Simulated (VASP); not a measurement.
Here is a VASP 6.6.1 calculation.

File INCAR:

```
SYSTEM = K4Li2B2O5
ALGO = Normal
EDIFF = 1E-7
ENCUT = 520
GGA = PE
ISIF = 2
ISMEAR = -1
LASPH = .True.
LCHARG = .False.
LREAL = .False.
LWAVE = .False.
NBANDS = 51
NELM = 80
PREC = Accurate
SIGMA = 0.1
```

The input KPOINTS:

```
k-points
0
Gamma
  3 3 2
  0 0 0
```

Contents of POSCAR:

```
K4Li2B2O5
1.0
    4.3226850000      2.9174150000     -0.0296570000
    4.4106070000     -3.0440870000      0.0132900000
    1.6088180000      0.0275520000     -7.2598830000
O K B Li
5 4 2 2
Direct
    0.9320097028      0.5334656183      0.9125895206
    0.4203822841      0.1265889682      0.0733250233
    0.3842306061      0.5232411082      0.1953876870
    0.6357971447      0.0642784946      0.3482942391
    0.9412931095      0.3291821391      0.6487889544
   -0.0140430026      1.0040694959      0.0172098582
    0.4801656615      0.1212776138      0.6877578477
    0.8452200931      0.5171672271      0.3149047251
    0.1639642878      0.8524693271      0.5040985686
    0.4749443050      0.2281322824      0.2129019786
    0.7895797664      0.5158143356      0.7729333386
    0.6059079219      0.6892331816      0.0193056138
    0.3026305463      0.4814669513      0.9677116810
```

Potentials or basis: VASP PAW PBE potentials, release 64 (O, K_sv, B, Li_sv).

Command:

```bash
$ cat potpaw_PBE.64/O/POTCAR potpaw_PBE.64/K_sv/POTCAR potpaw_PBE.64/B/POTCAR potpaw_PBE.64/Li_sv/POTCAR > POTCAR
$ mpirun -np 1 vasp_std > vasp.out
```

Q: Estimate the largest force.

A: 1.782 eV/Å.

Q: Predict the band gap on the k mesh.

A: 2.46 eV, indirect (least direct gap 2.66 eV).

Forces in eV/Å, atoms in the order of the input:
```
O    0.785  0.314  0.550
O   -0.891  0.800  0.200
O   -0.638  0.594 -0.529
O    0.025 -0.599  0.732
O   -0.013 -0.671 -0.432
K    0.335  0.113  0.171
K    0.652 -0.327 -0.034
K   -0.061  0.073 -0.413
K   -0.195  0.102  0.194
B    1.219  0.000 -0.769
B   -0.435  1.262  0.385
Li  -0.187 -1.668 -0.600
Li  -0.597  0.007  0.546
```

Caveat: the k mesh is coarse (spacing up to 0.44 Å⁻¹), so the values aren't converged.

Timing: the PBE single point behind this (13 atoms in its input) took 1.9 min of wall time on one MPI rank of Intel Xeon Platinum 8375C (Ice Lake). The host was shared with other jobs.
